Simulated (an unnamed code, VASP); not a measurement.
**HfTe2 in two plane-wave programs**

Aim: how closely do two programs agree when they are given the same cell, functional and k mesh? The structure shown is the start of the unnamed-code relaxation below; VASP solves that cell, so the two are compared at the walk's first step.

Main program and level: unnamed code; plane waves, with VASP 6.6.1 beside it; PBEsol.

### Step 1. Starting point

The cell holds 3 atoms: 1 Hf and 2 Te. Cell: a = 3.950 Å, b = 3.950 Å, c = 30.424 Å, α = 90.0°, β = 90.0°, γ = 120.0°. Vacuum lies along c. The height across the vacuum is the one that the program set for its solve, not the one typed.

### Step 2. The unnamed code: relaxation, PBEsol

The unnamed code runs on its PAW soft_1 files.

The two programs are compared at the cell with which this relaxation starts, whose forces are those of its first step.

Contents of input.yaml:

```yaml
crystal:
  lattice:
    - [3.95, 0.0, 0.0]
    - [-1.975, 3.4208, 0.0]
    - [0.0, 0.0, 20.0]
  atoms:
    - { symbol: Hf, position: [0.0, 0.0, 0.5] }
    - { symbol: Te, position: [0.333333, 0.666667, 0.5828] }
    - { symbol: Te, position: [0.666667, 0.333333, 0.4172] }
  periodic: [true, true, false]
kpoints:
  mp_grid: { grid: [6, 6, 1] }
hamiltonian:
  xc: pbesol
  pseudopotentials: { kind: paw, paw: { folder: soft_1 }, xc_functional: pbe }
scf:
  occupations: { method: gaussian, width: 0.1 }
output:
  forces: true
  stress: true
  eigenvalues: true
relax:
  adjacent_minimum: "off"
  f_tol: 0.05
  max_steps: 80
  cell: { stress_2d_tol: 0.02 }
```

Started as:

```bash
$ dft run input.yaml --threads 4 --pin off --max-ram 16384MiB --backend cpu --events-out ev --progress --plain --runs-dir out
```

Numbers of over 12 decimals in the logs are rounded to 6 here.

Log:

```text
Warning: crystal.periodic: the lattice vector that does not repeat stood 0.000° off the slab's normal, 20.000 Å along it as the deck builds it. The run solves the slab on a vector along the normal, 30.424 Å long, with every atom where it was (on the deck's vector they left 16.69 Å outside them, and the widest stretch free of ions among them is 1.66 Å). A fractional position that the run reports is one of the run's ce [...]
Warning: the atoms were moved onto the symmetric positions of the space group found under crystal.symmetry.tolerance 1.0e-5 (fractional; no operation is sought that the atoms, as they stand in a round, miss by more than twice it, and no atom is moved by as much as it), and the run uses the moved positions. Before a round's move an operation carried an atom to 3.95e-6 Å from where it should land, the largest such dist [...]
[...]
iter 1 solved again at ethr=2.48e-6 eV; its pass at ethr=3.10e-3 eV (dr2=1.44e-3 eV) is discarded
SCF iter   1: F=—  HF=-29404.302006 eV  |F-HF|=—  |Δ(HF+E_count)|=         —  Δρ=2.65e-4  dr2=1.72e-3  ethr=2.48e-6  ⟨swp⟩=3.0  Hψ=1445  notcnv=0
preconditioner: auto → LDOS  [insulator: Δε(μ)=0.164 eV  Ē_g=11.396 eV  σ=0.100 eV  W_gap=0.60  n_scr=60 (ndim 8)  ℏωp=10.2 eV  f_vac=0.757  D(μ)=1.15/eV (n_scr^D=6)  ε∞_Penn≈1.8  β→1.0]
SCF iter   2: F=—  HF=-29404.302002 eV  |F-HF|=—  |Δ(HF+E_count)|=   4.02e-6  Δρ=2.80e-4  dr2=1.78e-3  ethr=2.48e-6  ⟨swp⟩=3.7  Hψ=501  notcnv=0
SCF iter   3: F=—  HF=-29404.301736 eV  |F-HF|=—  |Δ(HF+E_count)|=   2.66e-4  Δρ=4.65e-5  dr2=1.79e-5  ethr=2.48e-6  ⟨swp⟩=2.6  Hψ=297  notcnv=0
SCF iter   4: F=—  HF=-29404.301809 eV  |F-HF|=—  |Δ(HF+E_count)|=   7.29e-5  Δρ=1.80e-5  dr2=1.17e-6  ethr=3.09e-8  ⟨swp⟩=3.6  Hψ=549  notcnv=0
SCF iter   5: F=-29404.301808 eV  HF=-29404.301808 eV  |F-HF|=2.78e-7  |Δ(HF+E_count)|=   4.56e-7  Δρ=7.89e-6  dr2=2.57e-7  ethr=5.17e-10  ⟨swp⟩=13.1  Hψ=1560  notcnv=0
SCF 4 converged in 5 iterations: F = -29404.301808 eV  dr2 = 2.57e-7
relax step   4: F+E_penalty+E_count = -29404.30180799 eV  Δ(F+E_penalty+E_count) = -2.016e-3 eV  max|allowed force component| = 1.434e-2 eV/Å  Δτ_max = 0.0001 Å  P = -0.071 N/m  Ω = 400.731 Å³  energy of the carried Pulay correction = +5.677e-4 eV  fix = [c, alpha, beta]  reactions: c -0.000 N/m  (5 SCF iters, dr2 threshold 3.00e-7 eV, accepted)
[...]
relax step   5: F+E_penalty+E_count = -29404.30200379 eV  Δ(F+E_penalty+E_count) = -1.958e-4 eV  max|allowed force component| = 1.912e-3 eV/Å  Δτ_max = 0.0035 Å  P = +0.002 N/m  Ω = 399.640 Å³  energy of the carried Pulay correction = +6.289e-4 eV  fix = [c, alpha, beta]  reactions: c +0.000 N/m  (6 SCF iters, dr2 threshold 7.14e-9 eV, accepted)
[...]
relax step   6: F+E_penalty+E_count = -29404.30139577 eV  Δ(F+E_penalty+E_count) = +6.080e-4 eV  max|allowed force component| = 2.130e-3 eV/Å  Δτ_max = 0.0000 Å  P = -0.001 N/m  Ω = 399.640 Å³  fix = [c, alpha, beta]  reactions: c -0.000 N/m  stress off target by 8.85e-4 N/m on what of the cell is left free  SCF on the basis re-selected at this cell (its energy is not comparable with the rows above)  (7 SCF iters)
basis re-selected at this cell: Δ(F+E_penalty+E_count) = +6.080e-4 eV, ΔP = -0.003 N/m vs the last step (what re-selecting the basis moved, of the pressure what is left beyond the Pulay correction that the steps carried, after the strain that the cell walked since its last selection, with what the two solves' SCF thresholds leave and, on support functions, any second-order correction that the steps lacked; it is no m [...]
SCF converged after 7 iterations
Free energy (F): -29404.301396 eV
Harris-Foulkes:  -29404.301396 eV  (|F-HF|=2.55e-11)
Internal energy: -29404.295775 eV  (E = F + TS)
E sigma→0 (E₀):  -29404.298585 eV
Entropy (-TS):   -0.005621 eV (-1.874 meV/atom)
Fermi energy:    -4.824335 eV
--- Per-component energies (eV) ---
  E_band       = -1568.889326
  E_kinetic    = 752.000024
  E_local      = -149258.599406  (includes V_loc(G=0)·N_el)
  E_nonlocal   = 204.934448
  E_hartree    = 74023.864996
  E_xc         = -506.239186
  E_vxc        = -456.682340  (∫ρ·V_xc dr)
  E_paw        = -16765.884160  (= ΣΔE_a)
  E_vpaw       = -858.272231  (= ΣTr[D̂ρ^β])
  E_aug_tail   = 0.000271  (compensation charges beyond the density's cutoff)
  E_ewald      = 62143.626560
  E_core_change = 2.000679  (= ΣΔE_core)
  E_smearing   = -0.005621  (= −TS)
  E_closure    = -0.000000  (closes the sum)
  Σ components = -29404.301396   (vs F -29404.301396, Δ=0.00e0)
--- Forces (eV/Å), atoms counted from 1 ---
  atom   1  Hf     0.00000000     0.00000000     0.00000000
  atom   2  Te     0.00000000    -0.00000000     0.00212965
  atom   3  Te     0.00000000     0.00000000    -0.00212965
  max |Σ_I F_I| component: 4.34e-19 eV/Å
--- 2D stress c σ (N/m, compression-positive) ---
       -0.000885       0.000000      -0.000000
       -0.000000      -0.000885       0.000000
       -0.000000       0.000000      -0.000000
  P = ½ c Tr σ = -0.0009 N/m
--- Band table (eV; the first three rows and the last of 7) ---
  k-point 0: bands = ["-67.5311", "-41.0747", "-41.0747", "-41.0709", "-41.0709", "-41.0492", "-41.0492", "-41.0487", "-41.0487", "-41.0372", "-41.0365", "-36.1370", "-36.1130", "-36.1130", "-17.5013", "-17.4818", "-17.4737", "-17.4624", "-17.4624", "-17.4581", "-17.4581", "-16.8966", "-15.8421", "-9.4033", "-6.7564", "-6.7564", "-6.2698", "-4.2518", "-4.2518", "-3.8196", "-3.8044", "-3.8044", "-0.8281", "-0.4519", "-0.4519"]
  k-point 1: bands = ["-67.5306", "-41.0738", "-41.0733", "-41.0720", "-41.0696", "-41.0503", "-41.0497", "-41.0487", "-41.0482", "-41.0364", "-41.0356", "-36.1359", "-36.1299", "-36.1177", "-17.4972", "-17.4778", "-17.4765", "-17.4662", "-17.4630", "-17.4621", "-17.4573", "-16.5922", "-15.7372", "-9.0579", "-7.6642", "-6.6887", "-6.3645", "-5.7945", "-5.1955", "-4.0910", "-2.9828", "-2.8916", "-1.4539 (-1.4539°)", "-0.6472", "-0.1143"]
  k-point 2: bands = ["-67.5296", "-41.0746", "-41.0716", "-41.0707", "-41.0672", "-41.0514", "-41.0499", "-41.0496", "-41.0475", "-41.0347", "-41.0339", "-36.1805", "-36.1272", "-36.1165", "-17.4911", "-17.4821", "-17.4775", "-17.4664", "-17.4629", "-17.4623", "-17.4549", "-15.8850", "-15.4831", "-9.0404", "-8.3538", "-7.8207", "-6.7912", "-6.2718", "-5.6886", "-4.6796", "-2.3870", "-2.3499", "-0.8573", "-0.4519", "-0.4102"]
  k-point 6: bands = ["-67.5288", "-41.0739", "-41.0693", "-41.0693", "-41.0679", "-41.0508", "-41.0508", "-41.0493", "-41.0490", "-41.0333", "-41.0333", "-36.1740", "-36.1740", "-36.1066", "-17.4873", "-17.4863", "-17.4673", "-17.4673", "-17.4644", "-17.4644", "-17.4584", "-15.2348", "-15.2348", "-9.0770", "-8.5215", "-8.5215", "-7.3642", "-6.9902", "-6.9902", "-3.1277", "-2.6578", "-2.6578", "-0.8039", "-0.8039", "0.0483"]
  ° read free of the cell's end (the report's vacuum.weakly_bound_levels)
--- Relaxed structure (5 steps of the walk, 5 accepted, 1 SCFs on fresh bases) ---
  F+E_penalty+E_count = -29404.30139577 eV   max|allowed force component| = 2.130e-3 eV/Å   (the final SCF, on the basis selected at the relaxed cell)
  cell:  # Å, volume = 399.6400 Å³
    - [3.894583, 0.0, 0]
    - [-1.947292, 3.372808, 0]
    - [0, 0, 30.424]
  atoms:
    - { symbol: Hf, position: [0, 0, 0.328688] }
    - { symbol: Te, position: [0.333333, 0.666667, 0.386933] }
    - { symbol: Te, position: [0.666667, 0.333333, 0.270443] }
```

The job ended after 14 s (4 threads of Arm Neoverse V1, shared host; peak memory 0.77 GiB).

The column dr2 measures how far the density is from self-consistency, as an energy; F and HF (Harris–Foulkes) agree once it is small.

### Step 3. VASP: single point, PBEsol, start cell

The same cell, functional, mesh and smearing now go to VASP, with its own data sets.

Lines of VASP's logs that name or quote its potential files are left out.

Contents of INCAR:

```
SYSTEM = HfTe2
PREC = Accurate
ENCUT = 400
EDIFF = 1E-06
NELM = 120
ISMEAR = 0
SIGMA = 0.1
LREAL = .FALSE.
ALGO = Normal
GGA = PS
NBANDS = 17
LASPH = .TRUE.
LORBIT = 11
LWAVE = .FALSE.
LCHARG = .FALSE.
ISIF = 2
LDIPOL = .TRUE.
IDIPOL = 3
DIPOL = 0.5 0.5 0.329
LVHAR = .TRUE.
GGA_COMPAT = .FALSE.
NELMDL = -8
KPAR = 2
```

Contents of POSCAR:

```
HfTe2
1.0
    3.9500000000      0.0000000000      0.0000000000
   -1.9750000000      3.4208000000      0.0000000000
    0.0000000000      0.0000000000     30.4240000000
Hf Te
1 2
Direct
    0.0000000000      0.0000000000      0.3286878780
    0.3333332846      0.6666665692      0.3831185906
    0.6666667154      0.3333334308      0.2742571654
```

Contents of KPOINTS:

```
Automatic mesh
0
Gamma
6 6 1
0 0 0
```

PAW data sets: Hf_pv and Te (PBE family, release 64).

Started as:

```bash
$ mpirun -np 2 vasp_std
```

Log:

```text
[banner, memory and clock lines left out]
running    2 mpi-ranks, on    1 nodes
 distrk:  each k-point on    1 cores,    2 groups
 distr:  one band on    1 cores,    1 groups

 POSCAR found type information on POSCAR HfTe
 POSCAR found :  2 types and       3 ions
|                                                                             |
|               ----> ADVICE to this user running VASP <----                  |
|                                                                             |
|     You enforced a specific xc type in the INCAR file but a different       |
|     [... a line on the potential file left out ...]
|     I HOPE YOU KNOW WHAT YOU ARE DOING!                                     |
|                                                                             |

 LDA part: xc-table for (Slater+PW92), standard interpolation
 POSCAR, INCAR and KPOINTS ok, starting setup
 FFT: planning ... GRIDC
 FFT: planning ... GRID_SOFT
 FFT: planning ... GRID
 WAVECAR not read
 entering main loop
       N       E                     dE             d eps       ncg     rms          rms(c)
DAV:   1     0.926610750829E+02    0.92661E+02   -0.78606E+03   302   0.723E+02
DAV:   2    -0.116366278193E+02   -0.10430E+03   -0.10309E+03   326   0.142E+02
DAV:   3    -0.204605303573E+02   -0.88239E+01   -0.87956E+01   348   0.423E+01
DAV:   4    -0.206734921142E+02   -0.21296E+00   -0.21279E+00   379   0.735E+00
DAV:   5    -0.206757638425E+02   -0.22717E-02   -0.22711E-02   379   0.813E-01
DAV:   6    -0.206758158676E+02   -0.52025E-04   -0.52024E-04   363   0.832E-02
DAV:   7    -0.206758167755E+02   -0.90784E-06   -0.90809E-06   387   0.127E-02
DAV:   8    -0.206758167899E+02   -0.14476E-07   -0.14337E-07   276   0.150E-03    0.474E+01
DAV:   9    -0.198682337755E+02    0.80758E+00   -0.23115E+00   255   0.690E+00    0.324E+01
DAV:  10    -0.197889485275E+02    0.79285E-01   -0.11262E+00   295   0.554E+00    0.708E+00
DAV:  11    -0.197591571945E+02    0.29791E-01   -0.14032E-01   287   0.197E+00    0.101E+00
DAV:  12    -0.197571020439E+02    0.20552E-02   -0.18012E-02   360   0.690E-01    0.537E-01
DAV:  13    -0.197568060090E+02    0.29603E-03   -0.31074E-03   323   0.282E-01    0.159E-01
DAV:  14    -0.197567692973E+02    0.36712E-04   -0.24292E-04   352   0.809E-02    0.752E-02
[...]
DAV:  19    -0.197573777677E+02   -0.40855E-04   -0.23865E-06   310   0.590E-03    0.378E-03
DAV:  20    -0.197574306273E+02   -0.52860E-04   -0.23724E-06   287   0.497E-03    0.676E-03
DAV:  21    -0.197574437975E+02   -0.13170E-04   -0.33992E-07   267   0.173E-03    0.351E-03
DAV:  22    -0.197574600127E+02   -0.16215E-04   -0.69034E-07   233   0.205E-03    0.289E-03
DAV:  23    -0.197574662458E+02   -0.62331E-05   -0.15197E-07   235   0.981E-04    0.822E-04
DAV:  24    -0.197574702597E+02   -0.40139E-05   -0.10065E-07   227   0.643E-04    0.860E-04
DAV:  25    -0.197574723822E+02   -0.21225E-05   -0.42483E-08   219   0.482E-04    0.399E-04
DAV:  26    -0.197574730663E+02   -0.68402E-06   -0.77310E-09   217   0.228E-04
   1 F= -.19757473E+02 E0= -.19753564E+02  d E =-.781896E-02
```

From OUTCAR (step 3):

```text
ion  position               nearest neighbor table
   1  0.000  0.000  0.329-   3 2.82   2 2.82   3 2.82   3 2.82   2 2.82   2 2.82
   2  0.333  0.667  0.383-   1 2.82   1 2.82   1 2.82
   3  0.667  0.333  0.274-   1 2.82   1 2.82   1 2.82

  LATTYP: Found a hexagonal cell.
 ALAT       =     3.9500000000
 C/A-ratio  =     7.7022784810

 Subroutine GETGRP returns: Found 12 space group operations
 (whereof  6 operations were pure point group operations)

The static configuration has the point symmetry C_3v.
 The point group associated with its full space group is D_3d.

 Found      7 irreducible k-points:

   k-points           NKPTS =      7   k-points in BZ     NKDIM =      7   number of bands    NBANDS=     17

   dimension x,y,z NGX =    28 NGY =   28 NGZ =  200
   dimension x,y,z NGXF=    56 NGYF=   56 NGZF=  400

   ENCUT  =  400.0 eV  29.40 Ry    5.42 a.u.   6.44  6.44 49.61*2*pi/ulx,y,z

   NELECT =      22.0000    total number of electrons

 k-points in reciprocal lattice and weights: Automatic mesh
   0.00000000  0.00000000  0.00000000       0.028
   0.16666667  0.00000000  0.00000000       0.167
   0.33333333  0.00000000  0.00000000       0.167
   0.50000000  0.00000000  0.00000000       0.083
   0.16666667  0.16666667  0.00000000       0.167
   0.33333333  0.16666667  0.00000000       0.333
   0.33333333  0.33333333  0.00000000       0.056

 dipolmoment           0.000000      0.000000      0.000003 electrons x Angstroem

 average (electrostatic) potential at core
       1 -45.4777       2 -96.3615       3 -96.3615

 E-fermi :  -2.5379

 k-point     1 :       0.0000    0.0000    0.0000
  band No.  band energies     occupation
    ...
      5     -13.5967      2.00000
      6      -7.1526      2.00000
      7      -5.0658      2.00000
      8      -5.0658      2.00000
      9      -3.8664      2.00000
     10      -2.3191      0.00198
     11      -2.3191      0.00198
     12      -1.8130      0.00000
     13      -1.8130      0.00000
     14      -1.4449      0.00000
    ...

 k-point     2 :       0.1667    0.0000    0.0000
  band No.  band energies     occupation
    ...
      7      -5.8021      2.00000
      8      -4.9648      2.00000
      9      -4.3533      2.00000
     10      -3.4207      2.00000
     11      -3.2724      2.00000
     12      -1.9458      0.00000
     13      -0.8609      0.00000
     14      -0.6791      0.00000
     15       0.8157      0.00000
     16       1.7016      0.00000
    ...

 k-point     3 :       0.3333    0.0000    0.0000
  band No.  band energies     occupation
    ...
      7      -6.2880      2.00000
      8      -5.6351      2.00000
      9      -4.9415      2.00000
     10      -3.9203      2.00000
     11      -3.8159      2.00000
     12      -2.4326      0.13652
     13      -0.3968      0.00000
     14      -0.1662      0.00000
     15       1.3833      0.00000
     16       1.7444      0.00000
    ...

  Total        0.7771057      0.7771056      2.9387037     -0.0000000      0.0000000      0.0000000
  in kB        3.0286535      3.0286529     11.4531591     -0.0000000      0.0000000      0.0000000
  external PRESSURE =       5.8368218 kB  Pullay stress =       0.0000000 kB

  energy-cutoff  :      400.00
  volume of cell :      411.09
      direct lattice vectors                 reciprocal lattice vectors
     3.950000000  0.000000000  0.000000000     0.253164557  0.146164640  0.000000000
    -1.975000000  3.420800000  0.000000000     0.000000000  0.292329280  0.000000000
     0.000000000  0.000000000 30.424000000     0.000000000  0.000000000  0.032868788

 POSITION                                       TOTAL-FORCE (eV/Angst)
 -----------------------------------------------------------------------------------
      0.00000      0.00000     10.00000        -0.000000      0.000000      0.000000
      0.00000      2.28053     11.65600         0.000000     -0.000000      0.893572
      1.97500      1.14027      8.34400        -0.000000      0.000000     -0.893572
 -----------------------------------------------------------------------------------
    total drift:                                0.000000     -0.000000      0.000028

  FREE ENERGIE OF THE ION-ELECTRON SYSTEM (eV)
  ---------------------------------------------------
  free  energy   TOTEN  =       -19.7574730663 eV

  energy  without entropy=      -19.7496541022  energy(sigma->0) =      -19.75356358

 vacuum level on the upper side and lower side of the slab         2.234         2.233

 total charge
# of ion       s       p       d       tot
------------------------------------------
    1        0.314   6.454   1.529   8.298
    2        1.370   2.085   0.035   3.489
    3        1.370   2.085   0.035   3.489
--------------------------------------------------
tot          3.054  10.624   1.598  15.276

[... 3 further parts left out ...]
```

Harder data sets than Hf_pv exist (the GW ones), and pressures, volumes and forces can shift noticeably with them.

### Step 4. Comparison

Known differences besides the potentials themselves: the unnamed code cuts the interaction across the vacuum, VASP repeats the sheet with a dipole correction (LDIPOL); the data sets hold 58 valence electrons in the unnamed code (on its PAW soft_1 files) and 22 in VASP; the unnamed code makes its cores anew for this functional, VASP keeps those of its PBE data sets; the unnamed code takes its cutoff from its data sets, VASP runs at 400 eV. Total energies have different zeros and are not compared.

Forces (eV/Å; atoms numbered as in POSCAR):

| atom | unnamed code x, y, z | VASP x, y, z |
| --- | --- | --- |
| Hf1 | 0.000, 0.000, 0.000 | 0.000, 0.000, 0.000 |
| Te2 | 0.000, 0.000, 0.904 | 0.000, 0.000, 0.894 |
| Te3 | 0.000, 0.000, -0.904 | 0.000, 0.000, -0.894 |

The forces differ by 4.8 meV/Å r.m.s., which is 1.1 % of the r.m.s. force of 0.421 eV/Å (both taken over all components). Where the cell holds vacuum, a pressure given here is an average over it and none of the material.

### Step 5. Results

| Quantity | Value |
| --- | --- |
| r.m.s. force difference (single point, PBEsol, start cell) | 1.1 % of the r.m.s. force |

**Reading.** The r.m.s. force difference is 1.1 % of the r.m.s. force (single point, PBEsol, start cell), within the 3 % picked in this series as the mark of a large difference. The data sets hold unlike numbers of valence electrons (58 in the unnamed code and 22 in VASP), so part of the differences may come from the potentials. Such differences can come from data sets, numerical settings and the points named under the comparisons, not from the functional's error against experiment.

[Lines on the potential files, build, host, timing and source positions are cut from VASP's logs without a mark.]

[Logs are printed without paths, hosts, clocks, repeated set-up lines and the standing remarks that a program may print on its own settings, such as how far it seeks lower states.]

[Hosts, paths, dates, database ids (printed as entryN), source tags and the programs' standing remarks are cut or masked in the printed files.]

[VASP runs that did not converge can be left out without a line of their own.]
